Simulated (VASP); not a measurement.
# Ni5C2 in VASP: settings compared

One slab, Ni5C2, is run at these levels: LDA, PBE; tasks: single point.

Everything below comes from runs of VASP 6.6.1. Logs are shortened: lines on timing, memory, paths and dates and some standing lists are left out, and cuts for length are marked.

## Step 1: The slab as given

The cell holds a slab with vacuum, 7 atoms: a = 2.492 Å, b = 2.492 Å, c = 23.486 Å, α = 90.00°, β = 90.00°, γ = 120.00°.

The cell was built by a generator and needn't be a form met in nature.

## Step 2: Single point, LDA, collinear spin, ferromagnetic start

The input, INCAR:

```
PREC = Accurate
ENCUT = 520
EDIFF = 1E-6
ISMEAR = -1
SIGMA = 0.05
LREAL = F
LASPH = T
NELM = 100
ALGO = Normal
ISIF = 2
LWAVE = F
LCHARG = F
ISPIN = 2
MAGMOM = 1 1 1 1 1 0 0
LORBIT = 11
LMAXMIX = 4
GGA = CA
```

The input, KPOINTS:

```
regular mesh
0
Gamma
  12 12 1
```

The input, POSCAR:

```
Ni5C2
1.0
    2.4920000000      0.0000000000      0.0000000000
   -1.2460000000      2.1581353062      0.0000000000
    0.0000000000      0.0000000000     23.4860000000
Ni C
5 2
Direct
    0.0000000000      0.0000000000      0.2767606234
    0.3333333333      0.6666666667      0.3633654092
    0.6666666667      0.3333333333      0.4499701950
    0.0000000000      0.0000000000      0.5365749808
    0.3333333333      0.6666666667      0.6231797667
    0.3333333333      0.6666666667      0.7232393766
    0.6666666667      0.3333333333      0.7232393766
```

Potentials or basis: VASP PAW LDA potentials, release 64 (Ni, C).

Started as:

```
$ cat potpaw_LDA.64/Ni/POTCAR potpaw_LDA.64/C/POTCAR > POTCAR
$ mpirun -np 1 vasp_std > vasp.out
```

OUTCAR:

```text
PREC = Accurate
   ENCUT = 520
   EDIFF = 1E-6
   ISMEAR = -1
   LREAL = F
   LASPH = T
   NELM = 100
   ISIF = 2
   ISPIN = 2
   LORBIT = 11
   GGA = CA

 ion  position               nearest neighbor table
   1  0.000  0.000  0.277-   2 2.49   2 2.49   2 2.49
   2  0.333  0.667  0.363-   3 2.49   1 2.49   3 2.49   1 2.49   1 2.49   3 2.49
   3  0.667  0.333  0.450-   2 2.49   4 2.49   2 2.49   4 2.49   4 2.49   2 2.49
   4  0.000  0.000  0.537-   3 2.49   3 2.49   3 2.49   5 2.49   5 2.49   5 2.49
   5  0.333  0.667  0.623-   6 2.35   4 2.49   4 2.49   4 2.49
   6  0.333  0.667  0.723-   7 1.44   7 1.44   7 1.44   5 2.35
   7  0.667  0.333  0.723-   6 1.44   6 1.44   6 1.44

  LATTYP: Found a hexagonal cell.
 ALAT       =     2.4920000000
 C/A-ratio  =     9.4245585875

  Lattice vectors:

 A1 = (   2.4920000000,   0.0000000000,   0.0000000000)
 A2 = (  -1.2460000000,   2.1581353062,   0.0000000000)
 A3 = (   0.0000000000,   0.0000000000,  23.4860000000)

Analysis of symmetry for initial positions (statically):
=====================================================================
 Subroutine PRICEL returns:
 Original cell was already a primitive cell.

 Routine SETGRP: Setting up the symmetry group for a
 hexagonal supercell.

 Subroutine GETGRP returns: Found  6 space group operations
 (whereof  6 operations were pure point group operations)
 out of a pool of 24 trial point group operations.

The static configuration has the point symmetry C_3v.

Analysis of symmetry for dynamics (positions and initial velocities):
=====================================================================
 Subroutine PRICEL returns:
 Original cell was already a primitive cell.

 Routine SETGRP: Setting up the symmetry group for a
 hexagonal supercell.

 Subroutine GETGRP returns: Found  6 space group operations
 (whereof  6 operations were pure point group operations)
 out of a pool of 24 trial point group operations.

The dynamic configuration has the point symmetry C_3v.

Analysis of structural, dynamic, and magnetic symmetry:
=====================================================================
 Subroutine PRICEL returns:
 Original cell was already a primitive cell.

 Routine SETGRP: Setting up the symmetry group for a
 hexagonal supercell.

 Subroutine GETGRP returns: Found  6 space group operations
 (whereof  6 operations were pure point group operations)
[... 142 lines left out ...]
   NGX =  9   NGY =  9   NGZ = 87

 number of electron      58.0000007 magnetization       3.0137082

 Free energy of the ion-electron system (eV)
  ---------------------------------------------------
  ext. energy  EPLUGINS =         0.00000000
  ---------------------------------------------------
  free energy    TOTEN  =       -51.32366522 eV

  energy without entropy =      -51.23114684  energy(sigma->0) =      -51.27740603

 E-fermi :   2.5665     XC(G=0):  -7.9093

 val. band max:        2.5615762374   @ k =   0.2500   0.1667   0.0000
 cond. band min:       2.5698042523   @ k =   0.4167  -0.0000   0.0000
 fundamental gap:      0.0082280149
 Fermi energy:         2.5665275858

 spin component 1

 k-point     1 :       0.0000    0.0000    0.0000
  band No.  band energies     occupation
      1     -17.3014      1.00000
      2      -6.6304      1.00000
      3      -5.9579      1.00000
      4      -4.9434      1.00000
      5      -3.6087      1.00000
      6      -2.4968      1.00000
[... 749 lines left out ...]
     36       8.4433      0.00000
     37       9.5088      0.00000
 Fermi energy:         2.5665275858

 spin component 2

 k-point     1 :       0.0000    0.0000    0.0000
  band No.  band energies     occupation
      1     -17.2951      1.00000
      2      -6.6112      1.00000
      3      -5.9185      1.00000
      4      -4.8993      1.00000
      5      -3.5344      1.00000
      6      -2.2969      1.00000
[... 749 lines left out ...]
     36       8.6840      0.00000
     37       9.7627      0.00000

------------------------ aborting loop because EDIFF is reached ----------------------------------------

  FORCE on cell =-STRESS in cart. coord.  units (eV):
  Direction    XX          YY          ZZ          XY          YZ          ZX
  --------------------------------------------------------------------------------------
  -------------------------------------------------------------------------------------
  Total       -8.1492733     -8.1492733     -6.5965283      0.0000000      0.0000000      0.0000000
  in kB     -103.3698063   -103.3698063    -83.6739460      0.0000000      0.0000000      0.0000000
  external PRESSURE =     -96.8045196 kB  Pullay stress =       0.0000000 kB

 VOLUME and BASIS-vectors are now :
 -----------------------------------------------------------------------------
  energy-cutoff  :      520.00
  volume of cell :      126.31
      direct lattice vectors                 reciprocal lattice vectors
     2.492000000  0.000000000  0.000000000     0.401284109  0.231681488  0.000000000
    -1.246000000  2.158135306  0.000000000     0.000000000  0.463362977  0.000000000
     0.000000000  0.000000000 23.486000000     0.000000000  0.000000000  0.042578557

 POSITION                                       TOTAL-FORCE (eV/Angst)
 -----------------------------------------------------------------------------------
      0.00000      0.00000      6.50000        -0.000000     -0.000000      0.727701
     -0.00000      1.43876      8.53400        -0.000000      0.000000     -0.118480
      1.24600      0.71938     10.56800         0.000000     -0.000000      0.029370
      0.00000      0.00000     12.60200        -0.000000     -0.000000      0.047792
     -0.00000      1.43876     14.63600        -0.000000     -0.000000     -0.194655
     -0.00000      1.43876     16.98600         0.000000     -0.000000     -0.393046
      1.24600      0.71938     16.98600        -0.000000     -0.000000     -0.098682
 -----------------------------------------------------------------------------------
    total drift:                                0.000000     -0.000000     -0.000974

  FREE ENERGIE OF THE ION-ELECTRON SYSTEM (eV)
  ---------------------------------------------------
  free  energy   TOTEN  =       -51.3236652192 eV

  energy  without entropy=      -51.2311468415  energy(sigma->0) =      -51.27740603

 total charge

# of ion       s       p       d       tot
------------------------------------------
    1        0.488   0.375   8.315   9.178
    2        0.492   0.488   8.323   9.303
    3        0.498   0.492   8.320   9.310
    4        0.492   0.493   8.316   9.302
    5        0.470   0.419   8.371   9.260
    6        0.842   1.774   0.000   2.616
    7        0.847   1.753   0.000   2.599
--------------------------------------------------
tot          4.129   5.794  41.645  51.568

 magnetization (x)

# of ion       s       p       d       tot
------------------------------------------
    1       -0.003  -0.016   0.638   0.619
    2       -0.006  -0.018   0.670   0.645
    3       -0.004  -0.018   0.630   0.609
    4       -0.006  -0.016   0.639   0.617
    5       -0.002  -0.015   0.561   0.544
    6       -0.000  -0.010   0.000  -0.010
    7        0.001   0.016   0.000   0.017
--------------------------------------------------
tot         -0.020  -0.077   3.138   3.041
```

OSZICAR:

```text
N       E                     dE             d eps       ncg     rms          rms(c)
DAV:   1     0.461677415459E+03    0.46168E+03   -0.26575E+04  2812   0.184E+03
DAV:   2    -0.116613083903E+01   -0.46284E+03   -0.43900E+03  2892   0.392E+02
DAV:   3    -0.551506391960E+02   -0.53985E+02   -0.48913E+02  3558   0.158E+02
[... 29 lines left out ...]
DAV:  33    -0.513236216059E+02   -0.10789E-03   -0.51867E-05  3066   0.720E-02    0.475E-02
DAV:  34    -0.513236559756E+02   -0.34370E-04   -0.22018E-05  2944   0.479E-02    0.292E-02
DAV:  35    -0.513236615747E+02   -0.55991E-05   -0.46684E-06  2462   0.221E-02    0.161E-02
DAV:  36    -0.513236648594E+02   -0.32847E-05   -0.20222E-06  2165   0.150E-02    0.168E-02
DAV:  37    -0.513236652192E+02   -0.35978E-06   -0.16994E-06  1880   0.155E-02
   1 F= -.51323665E+02 E0= -.51277406E+02  d E =-.925184E-01  mag=     3.0135
```

stdout:

```text
POSCAR found type information on POSCAR NiC
 POSCAR found :  2 types and       7 ions
 scaLAPACK will be used
 LDA part: xc-table for (Slater(with rela. corr.)+CA(PZ))
 , standard interpolation
 POSCAR, INCAR and KPOINTS ok, starting setup
 FFT: planning ... GRIDC
 FFT: planning ... GRID_SOFT
 FFT: planning ... GRID
 WAVECAR not read
 entering main loop
```

It took 6.4 min on 1 thread of Intel Xeon Platinum 8488C (Sapphire Rapids), shared host; peak memory 0.29 GiB.

Results:

| Property | Result |
| --- | --- |
| Free energy | -51.3237 eV |
| Largest force | 0.728 eV/Å |
| Band gap on the k mesh | none (metal or under the smearing width) |
| Net moment | 3.01 μB per cell |
| Site moments | Ni +0.62, +0.65, +0.61, +0.54; C -0.01, +0.02 μB |
| Valence electrons inside the program's atomic spheres | Ni 9.18, 9.30, 9.31, 9.26; C 2.62, 2.60 |

Forces on the atoms (eV/Å):
```
Ni   0.000  0.000  0.728
Ni   0.000  0.000 -0.118
Ni   0.000  0.000  0.029
Ni   0.000  0.000  0.048
Ni   0.000  0.000 -0.195
C    0.000  0.000 -0.393
C    0.000  0.000 -0.099
```

Levels at points of the mesh, in eV from the Fermi level:
Spin up:
```csv
k point,band 27,band 28,band 29,band 30,band 31,band 32,band 33,band 34
"(0.00, 0.00, 0.00)",-1.16,-0.92,-0.92,-0.64,-0.64,-0.53,-0.53,-0.08
"(0.50, 0.00, 0.00)",-0.42,-0.29,-0.28,0.04,1.01,1.88,2.41,2.60
```
Spin down:
```tsv
k point	band 24	band 25	band 26	band 27	band 28	band 29
(0.00, 0.00, 0.00)	-0.64	-0.64	-0.57	-0.57	-0.35	-0.35
(0.50, 0.00, 0.00)	0.11	0.15	0.19	0.26	0.32	0.34
```

## Step 3: Single point, PBE, collinear spin, ferromagnetic start

Changes to INCAR since step 2:

```diff
@@ -16,2 +16,2 @@
 LMAXMIX = 4
-GGA = CA
+GGA = PE
```

KPOINTS is that of step 2.

POSCAR is that of step 2.

Potentials or basis: VASP PAW PBE potentials, release 64 (Ni, C).

Started as:

```
$ cat potpaw_PBE.64/Ni/POTCAR potpaw_PBE.64/C/POTCAR > POTCAR
$ mpirun -np 1 vasp_std > vasp.out
```

Run time: 8.8 min. Hardware: 1 thread of Intel Xeon Platinum 8488C (Sapphire Rapids), shared host; peak memory 0.37 GiB.

Results (log left out):

| Quantity | Value |
| --- | --- |
| Free energy | -44.4800 eV |
| Largest force | 0.170 eV/Å |
| Band gap on the k mesh | none (metal or under the smearing width) |
| Net moment | 3.42 μB per cell |
| Site moments | Ni +0.72, +0.69, +0.71, +0.64; C -0.01, +0.02 μB |
| Valence electrons inside the program's atomic spheres | Ni 9.16, 9.29, 9.30, 9.24; C 2.62, 2.60 |

Forces in eV/Å, atoms in the order of the input:
```
Ni   0.000  0.000  0.170
Ni   0.000  0.000 -0.132
Ni   0.000  0.000  0.021
Ni   0.000  0.000  0.069
Ni   0.000  0.000 -0.011
C    0.000  0.000 -0.149
C    0.000  0.000  0.031
```

Levels at points of the mesh, in eV from the Fermi level:
Spin up:
```tsv
k point	band 27	band 28	band 29	band 30	band 31	band 32	band 33	band 34	band 35	band 36
(0.00, 0.00, 0.00)	-1.27	-1.04	-1.04	-0.78	-0.78	-0.67	-0.67	-0.16	1.62	3.70
(0.50, 0.00, 0.00)	-0.58	-0.46	-0.44	-0.03	0.93	1.80	2.34	2.56	2.94	5.91
```
Spin down:
| k point | band 24 | band 25 | band 26 | band 27 | band 28 | band 29 |
| --- | --- | --- | --- | --- | --- | --- |
| (0.00, 0.00, 0.00) | -0.68 | -0.68 | -0.60 | -0.60 | -0.39 | -0.39 |
| (0.50, 0.00, 0.00) | 0.10 | 0.17 | 0.22 | 0.31 | 0.35 | 0.38 |
